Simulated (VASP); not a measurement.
```yaml
crystal:
  lattice:
    - [3.64140, 0.00000, 0.00000]
    - [0.00000, 3.64140, 0.00000]
    - [0.00000, 0.00000, 3.64140]
  atoms:
    - { symbol: Al, position: [0.00000, 0.00000, 0.00000] }
    - { symbol: Ni, position: [0.00000, 0.50000, 0.50000], spin: 0.5 }
    - { symbol: Ni, position: [0.50000, 0.00000, 0.50000], spin: 0.5 }
    - { symbol: Ni, position: [0.50000, 0.50000, 0.00000], spin: 0.5 }
```

The base run (VASP): PBE GGA, plane waves, VASP's PBE PAW potentials (set 64). Run with 400 eV cut-off, 8×8×8 Γ-centred mesh, first-order Methfessel-Paxton smearing of 0.10 eV, potentials Al Ni, and LMAXMIX = 4 unless a row says otherwise.

The base run took about 70 core-seconds. Costs are core time on shared hosts, one run each; read them as rough ratios.

Pressures at a finite cut-off, here 400 eV, hold a Pulay part, which wasn't tested here.

Ni3Al is an itinerant metal, for which a large U on the Ni d shell is a test of the setting and not a recommended level. Each run started from the one ferromagnetic order above. The pressure doesn't change smoothly between U = 4 and 6 eV, so runs may have ended in different electronic or magnetic states, and small differences between rows shouldn't be read as a trend in U.

```csv
setting,cost over the base run,electronic steps,pressure (GPa)
"LDAU = .TRUE., LDAUJ = 0 0, LDAUL = -1 2, LDAUTYPE = 2, LDAUU = 0 1.0",within a factor of 2,14,-11.20
"LDAU = .TRUE., LDAUJ = 0 0, LDAUL = -1 2, LDAUTYPE = 2, LDAUU = 0 2.0",within a factor of 2,14,-12.54
base run,reference,15,-10.03
"LDAU = .TRUE., LDAUJ = 0 0, LDAUL = -1 2, LDAUTYPE = 2, LDAUU = 0 5.0, LMAXMIX = 2",within a factor of 2,18,-14.21
"LDAU = .TRUE., LDAUJ = 0 0, LDAUL = -1 2, LDAUTYPE = 2, LDAUU = 0 6.0",within a factor of 2,17,-15.03
"LDAU = .TRUE., LDAUJ = 0 0, LDAUL = -1 2, LDAUTYPE = 2, LDAUU = 0 3.0",within a factor of 2,17,-13.61
"LDAU = .TRUE., LDAUJ = 0 0, LDAUL = -1 2, LDAUTYPE = 2, LDAUU = 0 4.0",within a factor of 2,17,-14.52
"LDAU = .TRUE., LDAUJ = 0 0, LDAUL = -1 2, LDAUTYPE = 2, LDAUU = 0 5.0",within a factor of 2,19,-14.27
"LDAU = .TRUE., LDAUJ = 0 0, LDAUL = -1 2, LDAUTYPE = 2, LDAUU = 0 8.0",?,?,?
```

Complete the blanks.

- LDAU = .TRUE., LDAUJ = 0 0, LDAUL = -1 2, LDAUTYPE = 2, LDAUU = 0 8.0, cost over the base run: about 4 times
- LDAU = .TRUE., LDAUJ = 0 0, LDAUL = -1 2, LDAUTYPE = 2, LDAUU = 0 8.0, electronic steps: 47
- LDAU = .TRUE., LDAUJ = 0 0, LDAUL = -1 2, LDAUTYPE = 2, LDAUU = 0 8.0, pressure (GPa): -15.00

Left out are runs that failed, have no time on record or changed the cell.

The compound is Ni3Al in the L1_2 structure. The cell was not relaxed at this level and is stretched, hence the large negative pressure of the base run.
